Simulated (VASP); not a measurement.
Method: PBE GGA, VASP's PBE PAW potentials (set 64) (plane waves; VASP).

The input files of a VASP run:

File POSCAR:
```
Ta(110) slab
1
    2.8748835831     0.0000000000    -0.0000000000
   -0.9582945277     2.7104663614    -0.0000000000
    0.0000000000    -0.0000000000    29.1732192687
Ta
6
Direct
  0.7500000000   0.2500000000   0.2988450000
  0.2500000000   0.7500000000   0.3793070000
  0.7500000000   0.2500000000   0.4597690000
  0.2500000000   0.7500000000   0.5402310000
  0.7500000000   0.2500000000   0.6206930000
  0.2500000000   0.7500000000   0.7011550000
```

INCAR:
```
ALGO = Normal
DIPOL = 0.5 0.5 0.5
EDIFF = 1E-5
EDIFFG = -0.03
ENCUT = 400
GGA = PE
IBRION = 2
IDIPOL = 3
ISIF = 2
ISMEAR = 1
LASPH = .True.
LCHARG = .False.
LDIPOL = .True.
LMAXMIX = 6
LREAL = .False.
LWAVE = .True.
NELM = 100
NELMIN = 4
NSW = 50
PREC = Normal
SIGMA = 0.1
SYSTEM = Ta(110) slab
```

KPOINTS:
```
Automatic mesh
0
Gamma
10 10 1
0 0 0
```

POTCAR, in this order: Ta_pv (PBE.64 set). Program: vasp_std.

Output of the run:

OSZICAR:
```
...
DAV:   1     0.502894940384E+03    0.50289E+03   -0.34517E+04  3186   0.128E+03
DAV:   2    -0.499807669096E+02   -0.55288E+03   -0.54234E+03  2788   0.383E+02
DAV:   3    -0.729619593950E+02   -0.22981E+02   -0.22050E+02  3199   0.671E+01
DAV:   4    -0.738804718998E+02   -0.91851E+00   -0.88756E+00  3260   0.117E+01
DAV:   5    -0.739181903282E+02   -0.37718E-01   -0.37295E-01  3313   0.198E+00    0.314E+01
DAV:   6    -0.113694504794E+03   -0.39776E+02   -0.31259E+02  3654   0.755E+01    0.268E+01
DAV:   7    -0.802690404721E+02    0.33425E+02   -0.72822E+02  3700   0.502E+01    0.222E+01
DAV:   8    -0.736780904848E+02    0.65909E+01   -0.98250E+01  3143   0.295E+01    0.984E+00
DAV:   9    -0.686593090576E+02    0.50188E+01   -0.16890E+01  3269   0.133E+01    0.454E+00
DAV:  10    -0.687793389466E+02   -0.12003E+00   -0.21014E+00  3136   0.527E+00    0.385E+00
DAV:  11    -0.688267109706E+02   -0.47372E-01   -0.40829E-01  3263   0.507E+00    0.361E+00
DAV:  12    -0.687133675208E+02    0.11334E+00   -0.74974E-02  2975   0.153E+00    0.306E+00
DAV:  13    -0.686064204073E+02    0.10695E+00   -0.10356E-01  3053   0.136E+00    0.193E+00
DAV:  14    -0.685274984775E+02    0.78922E-01   -0.15588E-01  3183   0.269E+00    0.938E-01
DAV:  15    -0.685279161946E+02   -0.41772E-03   -0.27698E-02  2867   0.871E-01    0.558E-01
DAV:  16    -0.685184622305E+02    0.94540E-02   -0.29106E-02  3311   0.141E+00    0.101E-01
DAV:  17    -0.685184655596E+02   -0.33292E-05   -0.58595E-03  3189   0.381E-01    0.104E-01
DAV:  18    -0.685184519604E+02    0.13599E-04   -0.54935E-04  2907   0.140E-01    0.801E-02
DAV:  19    -0.685184394416E+02    0.12519E-04   -0.49103E-04  3184   0.184E-01    0.284E-02
DAV:  20    -0.685185233768E+02   -0.83935E-04   -0.18330E-04  2458   0.840E-02    0.265E-02
DAV:  21    -0.685185730713E+02   -0.49694E-04   -0.31715E-05  2193   0.369E-02    0.161E-02
DAV:  22    -0.685186129224E+02   -0.39851E-04   -0.11088E-05  1841   0.322E-02    0.121E-02
DAV:  23    -0.685186507948E+02   -0.37872E-04   -0.16576E-05  1793   0.157E-02    0.561E-03
DAV:  24    -0.685186609737E+02   -0.10179E-04   -0.32716E-06  1647   0.101E-02    0.279E-03
DAV:  25    -0.685186797942E+02   -0.18821E-04   -0.16420E-06  1582   0.737E-03    0.222E-03
DAV:  26    -0.685186875920E+02   -0.77978E-05   -0.71210E-07  1539   0.298E-03
   1 F= -.68518688E+02 E0= -.68517434E+02  d E =-.685187E+02
       N       E                     dE             d eps       ncg     rms          rms(c)
DAV:   1    -0.684976499771E+02    0.21030E-01   -0.11062E+01  2425   0.210E+01    0.751E-01
DAV:   2    -0.685658780565E+02   -0.68228E-01   -0.69192E-01  2596   0.571E+00    0.419E-01
DAV:   3    -0.685862342204E+02   -0.20356E-01   -0.20740E-01  3313   0.327E+00    0.769E-01
DAV:   4    -0.685596532249E+02    0.26581E-01   -0.93853E-02  3373   0.195E+00    0.184E-01
DAV:   5    -0.685600868565E+02   -0.43363E-03   -0.10762E-02  3112   0.711E-01    0.130E-01
DAV:   6    -0.685596524084E+02    0.43445E-03   -0.24870E-03  2998   0.406E-01    0.760E-02
DAV:   7    -0.685596381616E+02    0.14247E-04   -0.42740E-04  3014   0.113E-01    0.264E-02
DAV:   8    -0.685596288861E+02    0.92755E-05   -0.66605E-05  2524   0.457E-02
   2 F= -.68559629E+02 E0= -.68558431E+02  d E =-.409413E-01
       N       E                     dE             d eps       ncg     rms          rms(c)
DAV:   1    -0.684904529665E+02    0.69185E-01   -0.15339E+01  2425   0.248E+01    0.930E-01
DAV:   2    -0.685873521009E+02   -0.96899E-01   -0.98610E-01  2617   0.679E+00    0.520E-01
DAV:   3    -0.686183920197E+02   -0.31040E-01   -0.32410E-01  3320   0.406E+00    0.972E-01
DAV:   4    -0.685775165274E+02    0.40875E-01   -0.15551E-01  3349   0.248E+00    0.216E-01
DAV:   5    -0.685783045528E+02   -0.78803E-03   -0.14321E-02  3051   0.802E-01    0.149E-01
DAV:   6    -0.685777408681E+02    0.56368E-03   -0.30909E-03  2999   0.460E-01    0.908E-02
DAV:   7    -0.685776956567E+02    0.45211E-04   -0.73292E-04  2937   0.154E-01    0.261E-02
DAV:   8    -0.685776908327E+02    0.48240E-05   -0.11077E-04  2847   0.565E-02    0.117E-02
DAV:   9    -0.685776925121E+02   -0.16794E-05   -0.12967E-05  1892   0.188E-02
   3 F= -.68577693E+02 E0= -.68577621E+02  d E =-.590049E-01
       N       E                     dE             d eps       ncg     rms          rms(c)
DAV:   1    -0.685775297081E+02    0.16112E-03   -0.34888E-02  2439   0.119E+00    0.465E-02
DAV:   2    -0.685777651880E+02   -0.23548E-03   -0.22924E-03  2681   0.335E-01    0.291E-02
DAV:   3    -0.685778109273E+02   -0.45739E-04   -0.85509E-04  3320   0.207E-01    0.441E-02
DAV:   4    -0.685777267042E+02    0.84223E-04   -0.31550E-04  2764   0.129E-01    0.120E-02
DAV:   5    -0.685777279605E+02   -0.12562E-05   -0.39947E-05  2385   0.468E-02
   4 F= -.68577728E+02 E0= -.68577623E+02  d E =-.590404E-01
       N       E                     dE             d eps       ncg     rms          rms(c)
DAV:   1    -0.685774215295E+02    0.30517E-03   -0.23704E-01  2418   0.309E+00    0.819E-02
DAV:   2    -0.685791053114E+02   -0.16838E-02   -0.15358E-02  2523   0.887E-01    0.954E-02
DAV:   3    -0.685787664302E+02    0.33888E-03   -0.43772E-03  3252   0.475E-01    0.613E-02
DAV:   4    -0.685786180127E+02    0.14842E-03   -0.52554E-04  3237   0.163E-01    0.223E-02
DAV:   5    -0.685786252542E+02   -0.72416E-05   -0.71366E-05  2742   0.457E-02
   5 F= -.68578625E+02 E0= -.68578546E+02  d E =-.897294E-03
       N       E                     dE             d eps       ncg     rms          rms(c)
DAV:   1    -0.685698172642E+02    0.88007E-02   -0.21385E+00  2418   0.928E+00    0.248E-01
DAV:   2    -0.685850871909E+02   -0.15270E-01   -0.13966E-01  2509   0.268E+00    0.295E-01
DAV:   3    -0.685819527221E+02    0.31345E-02   -0.40147E-02  3252   0.140E+00    0.184E-01
DAV:   4    -0.685806343053E+02    0.13184E-02   -0.47058E-03  3261   0.486E-01    0.685E-02
DAV:   5    -0.685806720392E+02   -0.37734E-04   -0.58334E-04  3158   0.122E-01    0.240E-02
DAV:   6    -0.685806718125E+02    0.22666E-06   -0.14326E-04  2601   0.775E-02    0.150E-02
DAV:   7    -0.685806703923E+02    0.14202E-05   -0.51354E-05  2413   0.619E-02
   6 F= -.68580670E+02 E0= -.68580675E+02  d E =-.294243E-02
       N       E                     dE             d eps       ncg     rms          rms(c)
DAV:   1    -0.685384534524E+02    0.42218E-01   -0.85495E+00  2418   0.186E+01    0.496E-01
DAV:   2    -0.686009014285E+02   -0.62448E-01   -0.55989E-01  2537   0.539E+00    0.625E-01
DAV:   3    -0.685868182474E+02    0.14083E-01   -0.16316E-01  3228   0.274E+00    0.367E-01
DAV:   4    -0.685817723411E+02    0.50459E-02   -0.17721E-02  3220   0.953E-01    0.138E-01
DAV:   5    -0.685818917877E+02   -0.11945E-03   -0.25856E-03  3229   0.278E-01    0.502E-02
DAV:   6    -0.685818728633E+02    0.18924E-04   -0.45750E-04  3040   0.160E-01    0.282E-02
DAV:   7    -0.685818843280E+02   -0.11465E-04   -0.11929E-04  2637   0.808E-02    0.158E-02
DAV:   8    -0.685818749579E+02    0.93701E-05   -0.62563E-05  2516   0.667E-02
   7 F= -.68581875E+02 E0= -.68581879E+02  d E =-.414700E-02
       N       E                     dE             d eps       ncg     rms          rms(c)
DAV:   1    -0.685751096265E+02    0.67747E-02   -0.13845E+00  2418   0.747E+00    0.211E-01
DAV:   2    -0.685849385369E+02   -0.98289E-02   -0.88399E-02  2636   0.214E+00    0.226E-01
DAV:   3    -0.685834488950E+02    0.14896E-02   -0.27134E-02  3237   0.117E+00    0.171E-01
DAV:   4    -0.685822693661E+02    0.11795E-02   -0.47151E-03  3158   0.457E-01    0.570E-02
DAV:   5    -0.685822710178E+02   -0.16517E-05   -0.78151E-04  3129   0.217E-01    0.360E-02
DAV:   6    -0.685822541092E+02    0.16909E-04   -0.18784E-04  2971   0.113E-01    0.167E-02
DAV:   7    -0.685822563365E+02   -0.22274E-05   -0.22976E-05  1995   0.304E-02
   8 F= -.68582256E+02 E0= -.68582144E+02  d E =-.381379E-03
```

OUTCAR:
```
------------------------ aborting loop because EDIFF is reached ----------------------------------------
  FORCE on cell =-STRESS in cart. coord.  units (eV):
  Direction    XX          YY          ZZ          XY          YZ          ZX
  --------------------------------------------------------------------------------------
  Total       -2.4164731     -2.1493859      0.1842348      0.3777187     -0.0000000      0.0000000
  in kB      -17.0311474    -15.1487339      1.2984750      2.6621368     -0.0000000      0.0000000
  external PRESSURE =     -10.2938021 kB  Pullay stress =       0.0000000 kB
  volume of cell :      227.33
      direct lattice vectors                 reciprocal lattice vectors
     2.874883583  0.000000000  0.000000000     0.347840172  0.122980066  0.000000000
    -0.958294528  2.710466361  0.000000000     0.000000000  0.368940199  0.000000000
     0.000000000  0.000000000 29.173219269     0.000000000  0.000000000  0.034278013
 POSITION                                       TOTAL-FORCE (eV/Angst)
 -----------------------------------------------------------------------------------
      1.91659      0.67762      8.81969        -0.000000      0.000000     -0.019749
      0.00000      2.03285     11.05404         0.000000      0.000000      0.001147
      1.91659      0.67762     13.41346         0.000000      0.000000     -0.010256
      0.00000      2.03285     15.75976         0.000000      0.000000      0.010256
      1.91659      0.67762     18.11918        -0.000000      0.000000     -0.001147
      0.00000      2.03285     20.35353        -0.000000     -0.000000      0.019749
 -----------------------------------------------------------------------------------
    total drift:                                0.000000     -0.000000     -0.000000
  FREE ENERGIE OF THE ION-ELECTRON SYSTEM (eV)
  ---------------------------------------------------
  free  energy   TOTEN  =       -68.5822563365 eV

  energy  without entropy=      -68.5819201984  energy(sigma->0) =      -68.58214429

 reached required accuracy - stopping structural energy minimisation
```
(Selected blocks of OUTCAR.)

**CONTCAR**
```
Ta(110) slab
   1.00000000000000
     2.8748835830999999    0.0000000000000000    0.0000000000000000
    -0.9582945277000000    2.7104663614000000    0.0000000000000000
     0.0000000000000000    0.0000000000000000   29.1732192686999987
  Ta
     6
Direct
     0.7500000000000000    0.2500000000000000    0.3023213291093031
     0.2500000000000000    0.7500000000000000    0.3789106641003491
     0.7500000000000000    0.2500000000000000    0.4597867347292978
     0.2500000000000000    0.7500000000000000    0.5402132652707022
     0.7500000000000000    0.2500000000000000    0.6210893358996509
     0.2500000000000000    0.7500000000000000    0.6976786708906968
```

The cell is a thin slab with vacuum, built from Ta (bcc): (110) face.
